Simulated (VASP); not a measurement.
Data:

```
TiB2
1.0
    1.51551    -2.62494     0.00000
    1.51551     2.62494     0.00000
    0.00000     0.00000     3.22816
Ti B
1 2
Direct
  0.00000   0.00000   0.00000
  0.33333   0.66667   0.50000
  0.66667   0.33333   0.50000
```

All values below come from PBE GGA, VASP's PBE PAW potentials (set 64) (plane waves; VASP). Numerical set-up: 600 eV cut-off, 18×18×14 Γ-centred mesh, first-order Methfessel-Paxton smearing of 0.10 eV, potentials Ti_sv B.

Each row applies one change to this cell, which was relaxed at other settings and keeps the small stress of the first row; at a fixed cut-off the stress holds a Pulay part, so it need not integrate to ΔE exactly. Stress is in GPa, positive when the cell is compressed.

| change | ΔE (meV/atom) | σxx | σyy | σzz | largest shear component, with its sign (GPa) | largest force (eV/Å) |
|---|---|---|---|---|---|---|
| none | 0.0 | 0.24 | 0.24 | -0.29 | 0.00 | 0.000 |
| isotropic strain of +0.5 % | 1.4 | -3.74 | -3.74 | -3.46 | 0.00 | 0.000 |
| isotropic strain of -0.5 % | 1.7 | 4.47 | 4.47 | 3.08 | 0.00 | 0.000 |
| isotropic strain of +1.0 % | 5.7 | -7.49 | -7.49 | -6.41 | 0.00 | 0.000 |
| isotropic strain of -1.0 % | 6.6 | 8.97 | 8.97 | 6.69 | 0.00 | 0.000 |
| isotropic strain of +1.5 % | 12.8 | -11.01 | -11.01 | -9.17 | 0.00 | 0.000 |
| isotropic strain of -1.5 % | 14.8 | 13.74 | 13.74 | 10.54 | 0.00 | 0.000 |
| isotropic strain of +2.0 % | … | … | … | … | … | … |
| isotropic strain of -2.0 % | … | … | … | … | … | … |
| isotropic strain of +2.5 % | 35.1 | -17.40 | -17.40 | -14.15 | 0.00 | 0.000 |
| isotropic strain of -2.5 % | 41.9 | 24.17 | 24.17 | 19.01 | 0.00 | 0.000 |
| isotropic strain of +3.0 % | 50.0 | -20.31 | -20.31 | -16.39 | 0.00 | 0.000 |
| isotropic strain of -3.0 % | 61.0 | 29.86 | 29.86 | 23.66 | 0.00 | 0.000 |

### Question
Some entries are withheld; supply them.

### Answer

- isotropic strain of -2.0 %, ΔE (meV/atom): 26.5
- isotropic strain of -2.0 %, σxx: 18.80
- isotropic strain of -2.0 %, σyy: 18.80
- isotropic strain of -2.0 %, σzz: 14.64
- isotropic strain of -2.0 %, largest shear component, with its sign (GPa): 0.00
- isotropic strain of -2.0 %, largest force (eV/Å): 0.000
- isotropic strain of +2.0 %, ΔE (meV/atom): 22.7
- isotropic strain of +2.0 %, σxx: -14.31
- isotropic strain of +2.0 %, σyy: -14.31
- isotropic strain of +2.0 %, σzz: -11.75
- isotropic strain of +2.0 %, largest shear component, with its sign (GPa): 0.00
- isotropic strain of +2.0 %, largest force (eV/Å): 0.000

Failed runs are left out, and for metals the shear rows, which the mesh's noise covers.

The compound is TiB2 in the AlB2 type structure.
